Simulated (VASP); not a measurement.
OSZICAR of a VASP run on KCl (rock salt):

### OSZICAR
```
       N       E                     dE             d eps       ncg     rms          rms(c)
DAV:   1     0.110109792447E+03    0.11011E+03   -0.74196E+03   384   0.120E+03
DAV:   2     0.172521222049E+00   -0.10994E+03   -0.10186E+03   464   0.288E+02
DAV:   3    -0.680675010972E+01   -0.69793E+01   -0.69441E+01   488   0.659E+01
DAV:   4    -0.710011781353E+01   -0.29337E+00   -0.29316E+00   680   0.120E+01
DAV:   5    -0.710172492101E+01   -0.16071E-02   -0.16071E-02   496   0.926E-01    0.327E+00
DAV:   6    -0.680841210191E+01    0.29331E+00   -0.55643E-01   476   0.408E+00    0.269E+00
DAV:   7    -0.679295580398E+01    0.15456E-01   -0.13694E-01   488   0.224E+00    0.156E+00
DAV:   8    -0.680561375987E+01   -0.12658E-01   -0.20258E-02   512   0.124E+00    0.185E-01
DAV:   9    -0.680641464609E+01   -0.80089E-03   -0.12852E-03   508   0.243E-01    0.104E-01
DAV:  10    -0.680711049085E+01   -0.69584E-03   -0.71021E-04   428   0.212E-01    0.127E-02
DAV:  11    -0.680712051524E+01   -0.10024E-04   -0.19027E-05   532   0.318E-02    0.691E-03
DAV:  12    -0.680712359132E+01   -0.30761E-05   -0.48259E-06   468   0.171E-02    0.192E-03
DAV:  13    -0.680712373930E+01   -0.14798E-06   -0.36000E-07   384   0.521E-03
   1 F= -.68071237E+01 E0= -.68071237E+01  d E =-.103876E-17
```

**Question.** Which electronic solver shows in the log?

**Answer.** It is blocked Davidson (ALGO = Normal, or the opening steps of other solvers). The INCAR had ALGO = Normal.

**Question.** Can the final energy be trusted as converged?

**Answer.** Self-consistency was reached. It stopped with EDIFF = 1E-6, NELM = 100 (PBE GGA, plane waves, VASP's PBE PAW potentials (set 64)).

The compound is KCl in the rock salt structure. The cell was held fixed at a = 6.318 Å, which isn't the PBE minimum: a pressure of 0.55 GPa is left.
